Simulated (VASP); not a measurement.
Calculation: PBEsol GGA, VASP's PBE PAW potentials (set 64) (plane waves; VASP).

VASP ran on this input.

KPOINTS:
```
Automatic mesh
0
Gamma
8 8 8
0 0 0
```

INCAR:
```
SYSTEM = CdS
PREC = Accurate; ENCUT = 500; LREAL = .False.
LASPH = .True.
EDIFF = 1E-6; NELM = 100; ALGO = Normal
LMAXMIX = 4
ISMEAR = 0; SIGMA = 0.05
GGA = PS
IBRION = 2; NSW = 40; ISIF = 3
EDIFFG = -0.02; PSTRESS = 50
LWAVE = .False.; LCHARG = .False.
```

### POSCAR
```
CdS
1
    0.0000000000     2.8518557338     2.8518557338
    2.8518557338     0.0000000000     2.8518557338
    2.8518557338     2.8518557338     0.0000000000
Cd S
1 1
Direct
  0.0000000000   0.0000000000   0.0000000000
  0.2500000000   0.2500000000   0.2500000000
```

POTCAR, in this order: Cd S (PBE.64 set). Program: vasp_std.

Q: What does the run give for the energy per atom (σ→0) and band gap (on the k-mesh)?

A: 
The energy per atom (σ→0) is -3.382 eV/atom and the band gap (on the k-mesh) is 1.14 eV. The pressure comes out as 49.8 kbar, close to the 50 kbar set by PSTRESS.

File OSZICAR:
```
...
DAV:   7    -0.676697123508E+01    0.21882E-01   -0.20531E-01   789   0.382E+00    0.331E+00
DAV:   8    -0.676477261456E+01    0.21986E-02   -0.23808E-02   799   0.243E+00    0.310E-01
DAV:   9    -0.676442033249E+01    0.35228E-03   -0.35580E-03   869   0.108E+00    0.718E-02
DAV:  10    -0.676443138963E+01   -0.11057E-04   -0.29855E-04   814   0.268E-01    0.571E-02
DAV:  11    -0.676445198379E+01   -0.20594E-04   -0.41618E-05   804   0.715E-02    0.352E-02
DAV:  12    -0.676446146641E+01   -0.94826E-05   -0.30272E-05   764   0.666E-02    0.119E-02
DAV:  13    -0.676446063280E+01    0.83361E-06   -0.56915E-06   899   0.326E-02
   1 F= -.53167823E+01 E0= -.53167823E+01  d E =-.531678E+01
```

With PSTRESS set, F and E0 in the last line of OSZICAR are enthalpies: they include the pressure–volume term, which the energy per atom above leaves out.

The compound is CdS in the zinc blende structure, a metastable form; wurtzite is the usual one. It was relaxed first under an external pressure of 5 GPa.
